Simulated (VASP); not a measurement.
Level of theory: PBEsol GGA, VASP's PBE PAW potentials (set 64) (plane waves; VASP).

Gaps are without spin-orbit coupling.

```
Item                                                    Value
---------------------------------------------  --------------
volume per atom                                14.18 Å^3/atom
band gap (over mesh and band path)                    2.91 eV
smallest direct gap (over mesh and band path)         5.56 eV
```

### Question
Which relaxed crystal gives these values?
A. KMgF3, Pm-3m (221)
B. KMgH3, Pm-3m (221)
C. BeS, F-43m (216)
D. GeF4, I-43m (217)

### Answer
C, BeS, F-43m (216)
